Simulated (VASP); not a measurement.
VASP runs on GaAs (zinc blende) share one base input (PBE GGA, plane waves, VASP's PBE PAW potentials (set 64)) and change the settings named in each case.

File POSCAR:
```
GaAs
1
    0.0000000000     2.8250000000     2.8250000000
    2.8250000000     0.0000000000     2.8250000000
    2.8250000000     2.8250000000     0.0000000000
Ga As
1 1
Direct
  0.0000000000   0.0000000000   0.0000000000
  0.2500000000   0.2500000000   0.2500000000
```

INCAR:
```
! general
SYSTEM   =  GaAs
PREC     =  Accurate
ENCUT    =  400
LREAL    =  .FALSE.
LASPH    =  .TRUE.

! electronic loop
EDIFF    =  1E-6
NELM     =  100
ALGO     =  Normal
LMAXMIX  =  4

! smearing
ISMEAR   =  0
SIGMA    =  0.05

! functional
GGA      =  PE

! ions
ISIF     =  2

! output
LWAVE    =  .FALSE.
LCHARG   =  .FALSE.
```

**KPOINTS**
```
Automatic mesh
0
Gamma
7 7 7
0 0 0
```

POTCAR, in this order: Ga_d As (PBE.64 set). Program: vasp_std.

```json
[
 {"change": "base run", "E (eV/atom)": "-4.1190", "P (GPa)": "3.39", "−TS (eV)": "0.0000"},
 {"change": "ISMEAR = -1, SIGMA = 0.2", "E (eV/atom)": "-4.1179", "P (GPa)": "3.49", "−TS (eV)": "-0.0095"},
 {"change": "ISMEAR = 1, SIGMA = 0.5", "E (eV/atom)": "-4.1189", "P (GPa)": "3.37", "−TS (eV)": "0.0066"},
 {"change": "ISMEAR = 2, SIGMA = 0.1", "E (eV/atom)": "-4.1190", "P (GPa)": "3.39", "−TS (eV)": "0.0000"},
 {"change": "ISMEAR = 2, SIGMA = 0.01", "E (eV/atom)": "-4.1190", "P (GPa)": "3.39", "−TS (eV)": "0.0000"},
 {"change": "ISMEAR = 2", "E (eV/atom)": "-4.1190", "P (GPa)": "3.39", "−TS (eV)": "0.0000"},
 {"change": "ISMEAR = 2, SIGMA = 0.2", "E (eV/atom)": "-4.1190", "P (GPa)": "3.39", "−TS (eV)": "-0.0001"},
 {"change": "ISMEAR = -5, SIGMA removed", "E (eV/atom)": "-4.1190", "P (GPa)": "3.39", "−TS (eV)": "0.0000"},
 {"change": "ISMEAR = -4, SIGMA removed", "E (eV/atom)": "-4.1190", "P (GPa)": "3.39", "−TS (eV)": "0.0000"}
]
```

The compound is GaAs in the zinc blende structure. The cell was not relaxed at this level.
